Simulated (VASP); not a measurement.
OSZICAR of a VASP run on PbI2 (1T layered):

OSZICAR:
```
...
   1 F= -.10765275E+03 E0= -.10765275E+03  d E =-.107653E+03
       N       E                     dE             d eps       ncg     rms          rms(c)
DAV:   1    -0.108140887236E+03   -0.48814E+00   -0.16725E+01   538   0.615E+01    0.389E+00
DAV:   2    -0.107738673108E+03    0.40221E+00   -0.81992E-01   550   0.130E+01    0.148E+00
DAV:   3    -0.107634742453E+03    0.10393E+00   -0.35237E-01   486   0.790E+00    0.439E-01
DAV:   4    -0.107669058407E+03   -0.34316E-01   -0.67269E-02   432   0.215E+00    0.365E-01
DAV:   5    -0.107666321098E+03    0.27373E-02   -0.18448E-02   432   0.103E+00    0.266E-01
DAV:   6    -0.107672206821E+03   -0.58857E-02   -0.12906E-02   432   0.831E-01    0.570E-02
DAV:   7    -0.107672840701E+03   -0.63388E-03   -0.31402E-03   432   0.529E-01    0.466E-02
DAV:   8    -0.107673575585E+03   -0.73488E-03   -0.56240E-04   436   0.202E-01    0.142E-02
DAV:   9    -0.107673632736E+03   -0.57151E-04   -0.41807E-05   440   0.696E-02    0.565E-03
DAV:  10    -0.107673642914E+03   -0.10178E-04   -0.58299E-06   460   0.266E-02    0.246E-03
DAV:  11    -0.107673643752E+03   -0.83787E-06   -0.24719E-06   336   0.191E-02
   2 F= -.10767364E+03 E0= -.10767364E+03  d E =-.208955E-01
       N       E                     dE             d eps       ncg     rms          rms(c)
DAV:   1    -0.107686083923E+03   -0.12441E-01   -0.39583E-01   538   0.883E+00    0.631E-01
DAV:   2    -0.107675672049E+03    0.10412E-01   -0.20942E-02   552   0.211E+00    0.231E-01
DAV:   3    -0.107673867372E+03    0.18047E-02   -0.81963E-03   502   0.121E+00    0.773E-02
DAV:   4    -0.107674117025E+03   -0.24965E-03   -0.13786E-03   432   0.317E-01    0.568E-02
DAV:   5    -0.107674217549E+03   -0.10052E-03   -0.51846E-04   432   0.177E-01    0.397E-02
DAV:   6    -0.107674334496E+03   -0.11695E-03   -0.20493E-04   432   0.103E-01    0.725E-03
DAV:   7    -0.107674330428E+03    0.40680E-05   -0.41102E-05   432   0.625E-02    0.549E-03
DAV:   8    -0.107674343862E+03   -0.13434E-04   -0.11181E-05   432   0.295E-02    0.131E-03
DAV:   9    -0.107674343004E+03    0.85890E-06   -0.17678E-06   340   0.150E-02
   3 F= -.10767434E+03 E0= -.10767434E+03  d E =-.215947E-01
       N       E                     dE             d eps       ncg     rms          rms(c)
DAV:   1    -0.107676568355E+03   -0.22245E-02   -0.98617E-02   444   0.338E+00    0.194E-01
DAV:   2    -0.107675935218E+03    0.63314E-03   -0.43196E-03   460   0.781E-01    0.863E-02
DAV:   3    -0.107675802054E+03    0.13316E-03   -0.66585E-04   502   0.350E-01    0.329E-02
DAV:   4    -0.107675790387E+03    0.11667E-04   -0.12941E-04   432   0.125E-01    0.154E-02
DAV:   5    -0.107675773525E+03    0.16863E-04   -0.81995E-05   432   0.742E-02    0.102E-02
DAV:   6    -0.107675802809E+03   -0.29284E-04   -0.24993E-05   432   0.405E-02    0.642E-03
DAV:   7    -0.107675800668E+03    0.21408E-05   -0.19210E-06   404   0.128E-02    0.227E-03
DAV:   8    -0.107675802746E+03   -0.20781E-05   -0.22924E-06   418   0.135E-02    0.933E-04
DAV:   9    -0.107675803020E+03   -0.27372E-06   -0.21919E-07   220   0.437E-03
   4 F= -.10767580E+03 E0= -.10767580E+03  d E =-.146002E-02
       N       E                     dE             d eps       ncg     rms          rms(c)
DAV:   1    -0.107685858629E+03   -0.10056E-01   -0.88600E-01   442   0.102E+01    0.580E-01
DAV:   2    -0.107680541808E+03    0.53168E-02   -0.38725E-02   460   0.233E+00    0.261E-01
DAV:   3    -0.107679314999E+03    0.12268E-02   -0.58074E-03   518   0.103E+00    0.989E-02
DAV:   4    -0.107679209114E+03    0.10588E-03   -0.11907E-03   442   0.384E-01    0.452E-02
DAV:   5    -0.107679102878E+03    0.10624E-03   -0.69770E-04   432   0.213E-01    0.296E-02
DAV:   6    -0.107679333412E+03   -0.23053E-03   -0.20744E-04   432   0.115E-01    0.194E-02
DAV:   7    -0.107679321029E+03    0.12383E-04   -0.16154E-05   448   0.361E-02    0.766E-03
DAV:   8    -0.107679333531E+03   -0.12502E-04   -0.21680E-05   432   0.403E-02    0.315E-03
DAV:   9    -0.107679336725E+03   -0.31938E-05   -0.23396E-06   392   0.133E-02    0.954E-04
DAV:  10    -0.107679337267E+03   -0.54274E-06   -0.35904E-07   234   0.545E-03
   5 F= -.10767934E+03 E0= -.10767934E+03  d E =-.499426E-02
       N       E                     dE             d eps       ncg     rms          rms(c)
DAV:   1    -0.107707015932E+03   -0.27679E-01   -0.35334E+00   442   0.204E+01    0.116E+00
DAV:   2    -0.107687926752E+03    0.19089E-01   -0.15440E-01   460   0.464E+00    0.531E-01
DAV:   3    -0.107682907203E+03    0.50195E-02   -0.22013E-02   520   0.199E+00    0.200E-01
DAV:   4    -0.107682378717E+03    0.52849E-03   -0.50013E-03   452   0.811E-01    0.889E-02
DAV:   5    -0.107682069639E+03    0.30908E-03   -0.25967E-03   432   0.408E-01    0.579E-02
DAV:   6    -0.107682896749E+03   -0.82711E-03   -0.76992E-04   432   0.218E-01    0.385E-02
DAV:   7    -0.107682861782E+03    0.34966E-04   -0.63055E-05   444   0.718E-02    0.170E-02
DAV:   8    -0.107682891590E+03   -0.29808E-04   -0.91382E-05   432   0.827E-02    0.692E-03
DAV:   9    -0.107682912919E+03   -0.21329E-04   -0.13672E-05   436   0.321E-02    0.202E-03
DAV:  10    -0.107682914094E+03   -0.11750E-05   -0.13268E-06   348   0.108E-02    0.102E-03
DAV:  11    -0.107682914319E+03   -0.22505E-06   -0.35165E-07   248   0.549E-03
   6 F= -.10768291E+03 E0= -.10768291E+03  d E =-.857132E-02
       N       E                     dE             d eps       ncg     rms          rms(c)
DAV:   1    -0.107685739967E+03   -0.28259E-02   -0.35166E-01   442   0.637E+00    0.364E-01
DAV:   2    -0.107683558780E+03    0.21812E-02   -0.15304E-02   458   0.147E+00    0.162E-01
DAV:   3    -0.107683140140E+03    0.41864E-03   -0.23878E-03   500   0.658E-01    0.619E-02
DAV:   4    -0.107683094114E+03    0.46026E-04   -0.47804E-04   438   0.240E-01    0.291E-02
DAV:   5    -0.107683045530E+03    0.48585E-04   -0.30382E-04   432   0.142E-01    0.194E-02
DAV:   6    -0.107683147472E+03   -0.10194E-03   -0.89923E-05   432   0.759E-02    0.121E-02
DAV:   7    -0.107683142139E+03    0.53330E-05   -0.69988E-06   444   0.238E-02    0.454E-03
DAV:   8    -0.107683147622E+03   -0.54827E-05   -0.88600E-06   434   0.258E-02    0.195E-03
DAV:   9    -0.107683148989E+03   -0.13677E-05   -0.97764E-07   320   0.869E-03    0.629E-04
DAV:  10    -0.107683149281E+03   -0.29140E-06   -0.18736E-07   226   0.390E-03
   7 F= -.10768315E+03 E0= -.10768315E+03  d E =-.880628E-02
       N       E                     dE             d eps       ncg     rms          rms(c)
DAV:   1    -0.107694911325E+03   -0.11762E-01   -0.64692E-01   452   0.838E+00    0.584E-01
DAV:   2    -0.107686046584E+03    0.88647E-02   -0.24817E-02   480   0.190E+00    0.300E-01
DAV:   3    -0.107683673128E+03    0.23735E-02   -0.92694E-03   516   0.123E+00    0.110E-01
DAV:   4    -0.107683476319E+03    0.19681E-03   -0.18570E-03   432   0.396E-01    0.509E-02
DAV:   5    -0.107683413143E+03    0.63176E-04   -0.16025E-03   432   0.333E-01    0.274E-02
DAV:   6    -0.107683864079E+03   -0.45094E-03   -0.30399E-04   432   0.146E-01    0.184E-02
DAV:   7    -0.107683878736E+03   -0.14657E-04   -0.25082E-05   456   0.459E-02    0.540E-03
DAV:   8    -0.107683886564E+03   -0.78283E-05   -0.18339E-05   434   0.421E-02    0.248E-03
DAV:   9    -0.107683888579E+03   -0.20149E-05   -0.55398E-06   432   0.222E-02    0.204E-03
DAV:  10    -0.107683891150E+03   -0.25705E-05   -0.72532E-07   268   0.760E-03    0.520E-04
DAV:  11    -0.107683890118E+03    0.10320E-05   -0.21631E-07   242   0.463E-03    0.274E-04
DAV:  12    -0.107683890968E+03   -0.85090E-06   -0.35336E-08   222   0.226E-03
   8 F= -.10768389E+03 E0= -.10768389E+03  d E =-.741688E-03
       N       E                     dE             d eps       ncg     rms          rms(c)
DAV:   1    -0.107685396348E+03   -0.15062E-02   -0.84979E-02   452   0.301E+00    0.212E-01
DAV:   2    -0.107684234123E+03    0.11622E-02   -0.32741E-03   480   0.705E-01    0.109E-01
DAV:   3    -0.107683925411E+03    0.30871E-03   -0.12357E-03   516   0.465E-01    0.401E-02
DAV:   4    -0.107683901600E+03    0.23811E-04   -0.24939E-04   432   0.144E-01    0.185E-02
DAV:   5    -0.107683888713E+03    0.12887E-04   -0.22112E-04   432   0.124E-01    0.100E-02
DAV:   6    -0.107683945218E+03   -0.56505E-04   -0.40317E-05   432   0.528E-02    0.669E-03
DAV:   7    -0.107683946375E+03   -0.11569E-05   -0.36145E-06   456   0.172E-02    0.185E-03
DAV:   8    -0.107683949032E+03   -0.26565E-05   -0.23331E-06   372   0.154E-02    0.914E-04
DAV:   9    -0.107683948285E+03    0.74711E-06   -0.69752E-07   316   0.849E-03
   9 F= -.10768395E+03 E0= -.10768395E+03  d E =-.799004E-03
       N       E                     dE             d eps       ncg     rms          rms(c)
DAV:   1    -0.107686632488E+03   -0.26835E-02   -0.18173E-01   442   0.357E+00    0.310E-01
DAV:   2    -0.107684717852E+03    0.19146E-02   -0.65714E-03   436   0.774E-01    0.155E-01
DAV:   3    -0.107684325543E+03    0.39231E-03   -0.18856E-03   488   0.471E-01    0.791E-02
DAV:   4    -0.107684190002E+03    0.13554E-03   -0.39986E-04   440   0.218E-01    0.265E-02
DAV:   5    -0.107684241628E+03   -0.51625E-04   -0.36624E-04   438   0.174E-01    0.125E-02
DAV:   6    -0.107684301800E+03   -0.60172E-04   -0.90111E-05   436   0.851E-02    0.843E-03
DAV:   7    -0.107684286547E+03    0.15253E-04   -0.26659E-05   434   0.489E-02    0.377E-03
DAV:   8    -0.107684308289E+03   -0.21742E-04   -0.11342E-05   436   0.310E-02    0.122E-03
DAV:   9    -0.107684306091E+03    0.21987E-05   -0.41540E-07   256   0.638E-03    0.465E-04
DAV:  10    -0.107684306912E+03   -0.82152E-06   -0.74335E-08   222   0.335E-03
  10 F= -.10768431E+03 E0= -.10768431E+03  d E =-.358628E-03
```

### Question
Which electronic solver shows in the log?

### Answer
It is blocked Davidson (ALGO = Normal, or the opening steps of other solvers). The INCAR had ALGO = Normal.

### Question
Can the final energy be trusted as converged?

### Answer
The calculation finished and met its thresholds. It stopped with EDIFF = 1E-6, NELM = 100, NSW = 60 and EDIFFG = -0.02 after 10 ionic steps (r2SCAN meta-GGA, plane waves, VASP's PBE PAW potentials (set 64)). Energy and stress use the plane-wave basis of the starting cell.

The compound is PbI2 in the 1T layered structure. This run relaxes it. Symmetry was kept, so distortions that lower it aren't found. The start is the result of an earlier pass.
